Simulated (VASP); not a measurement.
All values below come from PBE GGA, VASP's PBE PAW potentials (set 64) (plane waves; VASP).

The input files of a VASP run:

File POSCAR:
```
Rb
1
   -1.7885153499     1.7885153499     1.7885153499
    1.7885153499    -1.7885153499     1.7885153499
    1.7885153499     1.7885153499    -1.7885153499
Rb
1
Direct
  1.0000000000   1.0000000000   1.0000000000
```

**INCAR**
```
LREAL=.FALSE.
LWAVE=.FALSE.
GGA=PE   # PBE
SIGMA=0.1
LASPH=.TRUE.
ENCUT=500
NSW=40
SYSTEM=Rb
NELM=100   # most electronic steps
IBRION=2   # conjugate gradients
ALGO=Normal   # blocked Davidson
PREC=Accurate
ISIF=3   # ions, shape and volume
ISMEAR=1   # Methfessel-Paxton
LMAXMIX=4
EDIFFG=-0.02
PSTRESS=450   # kbar
EDIFF=1E-6   # SCF stop (eV)
LCHARG=.FALSE.
```

KPOINTS:
```
Automatic mesh
0
Gamma
14 14 14
0 0 0
```

POTCAR, in this order: Rb_sv (PBE.64 set). Program: vasp_std.

What VASP printed:

**OUTCAR**
```
 ion  position               nearest neighbor table
   1  0.000  0.000  0.000-
  LATTYP: Found a body centered cubic cell.
 ALAT       =     3.5770306998
 Subroutine PRICEL returns:
 Original cell was already a primitive cell.
 Subroutine GETGRP returns: Found 48 space group operations
The static configuration has the point symmetry O_h .
The dynamic configuration has the point symmetry O_h .
 Subroutine INISYM returns: Found 48 space group operations
 Subroutine IBZKPT returns following result:
 Found    104 irreducible k-points:

 Following reciprocal coordinates:
            Coordinates               Weight
  0.000000  0.000000  0.000000      1.000000
  0.071429  0.000000  0.000000     12.000000
  0.142857  0.000000  0.000000     12.000000
  0.214286  0.000000  0.000000     12.000000
  0.285714  0.000000  0.000000     12.000000
  0.357143  0.000000  0.000000     12.000000
  0.428571  0.000000  0.000000     12.000000
  0.500000  0.000000  0.000000      6.000000
  0.071429  0.071429  0.000000     24.000000
  0.142857  0.071429  0.000000     48.000000
  0.214286  0.071429 -0.000000     48.000000
  0.285714  0.071429  0.000000     48.000000
  0.357143  0.071429  0.000000     48.000000
  0.428571  0.071429  0.000000     48.000000
  0.142857  0.142857  0.000000     24.000000
  0.214286  0.142857  0.000000     48.000000
  0.285714  0.142857  0.000000     48.000000
  0.357143  0.142857  0.000000     48.000000
  0.428571  0.142857  0.000000     24.000000
  0.214286  0.214286  0.000000     24.000000
  0.285714  0.214286  0.000000     48.000000
  0.357143  0.214286  0.000000     48.000000
  0.285714  0.285714  0.000000     24.000000
  0.357143  0.285714  0.000000     24.000000
  0.071429  0.071429  0.071429      8.000000
  0.142857  0.071429  0.071429     24.000000
  0.214286  0.071429  0.071429     24.000000
  0.285714  0.071429  0.071429     24.000000
  0.357143  0.071429  0.071429     24.000000
  0.428571  0.071429  0.071429     12.000000
 -0.071429  0.071429  0.071429      6.000000
  0.142857  0.142857  0.071429     24.000000
  0.214286  0.142857  0.071429     48.000000
  0.285714  0.142857  0.071429     48.000000
  0.357143  0.142857  0.071429     48.000000
 -0.142857  0.142857  0.071429     24.000000
  0.214286  0.214286  0.071429     24.000000
  0.285714  0.214286  0.071429     48.000000
  0.357143  0.214286  0.071429     24.000000
 -0.214286  0.214286  0.071429     24.000000
   k-points           NKPTS =    104   k-points in BZ     NKDIM =    104   number of bands    NBANDS=      8
   number of dos      NEDOS =    301   number of ions     NIONS =      1
   total plane-waves  NPLWV =  13824
   dimension x,y,z NGX =    24 NGY =   24 NGZ =   24
   dimension x,y,z NGXF=    48 NGYF=   48 NGZF=   48
   ions per type =               1
   PREC   = accura    normal or accurate (medium, high low for compatibility)
   ISTART =      0    job   : 0-new  1-cont  2-samecut
   ICHARG =      2    charge: 1-file 2-atom 10-const
   ISPIN  =      1    spin polarized calculation?
   LNONCOLLINEAR =      F non collinear calculations
   LSORBIT =      F    spin-orbit coupling
   INIWAV =      1    electr: 0-lowe 1-rand  2-diag
   ENCUT  =  500.0 eV  36.75 Ry    6.06 a.u.   5.65  5.65  5.65*2*pi/ulx,y,z
   NELM   =    100;   NELMIN=  2; NELMDL= -5     # of ELM steps
   EDIFF  = 0.1E-05   stopping-criterion for ELM
   LREAL  =      F    real-space projection
   NLSPLINE    = F    spline interpolate recip. space projectors
   LMAXMIX     =    4 max onsite mixed and CHGCAR
   VOSKOWN=      0    Vosko Wilk Nusair interpolation
...
```

File OSZICAR:
```
       N       E                     dE             d eps       ncg     rms          rms(c)
DAV:   1     0.291051712094E+02    0.29105E+02   -0.47253E+03  1688   0.974E+02
DAV:   2     0.213178472762E+01   -0.26973E+02   -0.26454E+02  2208   0.140E+02
DAV:   3     0.172119631689E+01   -0.41059E+00   -0.38427E+00  2104   0.190E+01
DAV:   4     0.171520382268E+01   -0.59925E-02   -0.59894E-02  2544   0.154E+00
DAV:   5     0.171513147847E+01   -0.72344E-04   -0.72349E-04  2120   0.871E-02    0.503E+00
DAV:   6     0.176137112665E+01    0.46240E-01   -0.79797E-02  1920   0.195E+00    0.297E+00
DAV:   7     0.176776932313E+01    0.63982E-02   -0.75919E-02  2520   0.187E+00    0.648E-01
DAV:   8     0.176723650433E+01   -0.53282E-03   -0.44967E-03  1832   0.697E-01    0.727E-02
DAV:   9     0.176730256120E+01    0.66057E-04   -0.23192E-04  1968   0.146E-01    0.340E-02
DAV:  10     0.176730495338E+01    0.23922E-05   -0.12148E-05  2560   0.307E-02    0.451E-03
DAV:  11     0.176730458622E+01   -0.36716E-06   -0.88735E-07  1192   0.885E-03
   1 F= 0.81947728E+01 E0= 0.81945594E+01  d E =0.819477E+01
       N       E                     dE             d eps       ncg     rms          rms(c)
DAV:   1    -0.240361609647E+01   -0.41709E+01   -0.14930E+02  1960   0.101E+02    0.161E+01
DAV:   2     0.252389992472E+01    0.49275E+01   -0.66480E+00  1784   0.201E+01    0.658E+00
DAV:   3     0.361700656986E+01    0.10931E+01   -0.59464E+00  2440   0.164E+01    0.774E-01
DAV:   4     0.359158626475E+01   -0.25420E-01   -0.36086E-02  2064   0.211E+00    0.307E-01
DAV:   5     0.357443969407E+01   -0.17147E-01   -0.14321E-02  1808   0.959E-01    0.235E-01
DAV:   6     0.356994231911E+01   -0.44974E-02   -0.73517E-03  2448   0.783E-01    0.141E-01
DAV:   7     0.357005358207E+01    0.11126E-03   -0.27727E-04  2272   0.112E-01    0.176E-02
DAV:   8     0.357005675776E+01    0.31757E-05   -0.57509E-06  2328   0.201E-02    0.473E-03
DAV:   9     0.357005697540E+01    0.21764E-06   -0.29100E-07  1088   0.678E-03
   2 F= 0.82052326E+01 E0= 0.82053117E+01  d E =0.104598E-01
       N       E                     dE             d eps       ncg     rms          rms(c)
DAV:   1     0.137698558073E+01   -0.21931E+01   -0.28851E+01  1848   0.416E+01    0.702E+00
DAV:   2     0.231429531918E+01    0.93731E+00   -0.23419E+00  1968   0.130E+01    0.372E+00
DAV:   3     0.257463699027E+01    0.26034E+00   -0.16228E+00  2392   0.855E+00    0.904E-01
DAV:   4     0.257575680341E+01    0.11198E-02   -0.17453E-02  1720   0.129E+00    0.727E-01
DAV:   5     0.258210114217E+01    0.63443E-02   -0.83604E-02  2448   0.351E+00    0.837E-01
DAV:   6     0.256528963059E+01   -0.16812E-01   -0.16810E-02  2496   0.158E+00    0.156E-01
DAV:   7     0.256486627757E+01   -0.42335E-03   -0.39249E-04  2568   0.221E-01    0.507E-02
DAV:   8     0.256478343322E+01   -0.82844E-04   -0.93794E-05  2456   0.116E-01    0.398E-03
DAV:   9     0.256478282016E+01   -0.61306E-06   -0.38878E-07  1056   0.750E-03
   3 F= 0.80013872E+01 E0= 0.80014911E+01  d E =-.193386E+00
       N       E                     dE             d eps       ncg     rms          rms(c)
DAV:   1     0.260719313704E+01    0.42410E-01   -0.92550E-02  1896   0.237E+00    0.383E-01
DAV:   2     0.261013307244E+01    0.29399E-02   -0.62721E-03  1864   0.701E-01    0.173E-01
DAV:   3     0.261087668005E+01    0.74361E-03   -0.40242E-03  2376   0.424E-01    0.233E-02
DAV:   4     0.261086279832E+01   -0.13882E-04   -0.31326E-05  1736   0.600E-02    0.184E-02
DAV:   5     0.261084687535E+01   -0.15923E-04   -0.46868E-06  2392   0.221E-02    0.129E-02
DAV:   6     0.261083275663E+01   -0.14119E-04   -0.22669E-05  2400   0.479E-02    0.331E-03
DAV:   7     0.261083344233E+01    0.68570E-06   -0.13509E-06  1776   0.103E-02
   4 F= 0.80006048E+01 E0= 0.80006765E+01  d E =-.194168E+00
```

File OUTCAR:
```
------------------------ aborting loop because EDIFF is reached ----------------------------------------
  FORCE on cell =-STRESS in cart. coord.  units (eV):
  Direction    XX          YY          ZZ          XY          YZ          ZX
  --------------------------------------------------------------------------------------
  Total        5.3825416      5.3825416      5.3825416      0.0000000     -0.0000000     -0.0000000
  in kB      449.3963803    449.3963803    449.3963803      0.0000000     -0.0000000     -0.0000000
  external PRESSURE =      -0.6036197 kB  Pullay stress =     450.0000000 kB
  volume of cell :       19.19
      direct lattice vectors                 reciprocal lattice vectors
    -1.686563921  1.686563921  1.686563921     0.000000000  0.296460747  0.296460747
     1.686563921 -1.686563921  1.686563921     0.296460747  0.000000000  0.296460747
     1.686563921  1.686563921 -1.686563921     0.296460747  0.296460747  0.000000000
 POSITION                                       TOTAL-FORCE (eV/Angst)
 -----------------------------------------------------------------------------------
      1.68656      1.68656     -1.68656         0.000000     -0.000000      0.000000
 -----------------------------------------------------------------------------------
    total drift:                                0.000000      0.000000     -0.000000
  FREE ENERGIE OF THE ION-ELECTRON SYSTEM (eV)
  ---------------------------------------------------
  free  energy   TOTEN  =         2.6108334423 eV

  energy  without entropy=        2.6110486898  energy(sigma->0) =        2.61090519
  enthalpy is  TOTEN    =         8.0006047706 eV   P V=        5.3897713283

 reached required accuracy - stopping structural energy minimisation
```
(Selected blocks of OUTCAR.)

CONTCAR:
```
Rb
   1.00000000000000
    -1.6865639211284511    1.6865639211284511    1.6865639211284511
     1.6865639211284511   -1.6865639211284511    1.6865639211284511
     1.6865639211284511    1.6865639211284511   -1.6865639211284511
  Rb
     1
Direct
     0.0000000000000000    0.0000000000000000    1.0000000000000000
```

File OUTCAR:
```
 val. band max:        7.6340332496   @ k =  -0.3571   0.5000   0.0714

 cond. band min:       7.6845074246   @ k =   0.5000   0.5000   0.2857


 Fermi energy:         7.6543686235

 k-point     1 :       0.0000    0.0000    0.0000
  band No.  band energies     occupation
      1     -23.8478      2.00000
      2      -4.3345      2.00000
      3      -4.3345      2.00000
      4      -4.3345      2.00000
      5       6.2851      2.00000
      6      12.0462      0.00000
      7      12.0462      0.00000
      8      12.0462      0.00000

 k-point     2 :       0.0714    0.0000    0.0000
  band No.  band energies     occupation
      1     -23.7856      2.00000
      2      -4.6965      2.00000
      3      -4.4277      2.00000
      4      -4.3455      2.00000
      5       6.6569      2.00000
      6      11.7531      0.00000
      7      11.9174      0.00000
      8      12.3793      0.00000

 k-point     3 :       0.1429    0.0000    0.0000
  band No.  band energies     occupation
      1     -23.6064      2.00000
      2      -5.6139      2.00000
      3      -4.6775      2.00000
      4      -4.3764      2.00000
      5       7.4701      2.02570
      6      11.0636      0.00000
      7      11.4543      0.00000
      8      13.3459      0.00000

 k-point     4 :       0.2143    0.0000    0.0000
  band No.  band energies     occupation
      1     -23.3325      2.00000
      2      -6.7762      2.00000
      3      -5.0128      2.00000
      4      -4.4222      2.00000
      5       7.8501     -0.01829
      6      10.2761      0.00000
      7      11.4020      0.00000
      8      14.7914      0.00000

 k-point     5 :       0.2857    0.0000    0.0000
  band No.  band energies     occupation
      1     -23.0042      2.00000
      2      -7.9346      2.00000
      3      -5.3553      2.00000
      4      -4.4742      2.00000
      5       7.3622      2.00029
      6       9.5696     -0.00000
      7      12.3943      0.00000
...
```

Energy and stress use the plane-wave basis of the starting cell.

The crystal is Rb in the bcc structure. This run relaxes it under an external pressure of 45 GPa, where bcc is hypothetical: real Rb leaves this structure at much lower pressure. Symmetry was kept, so distortions that lower it aren't found.
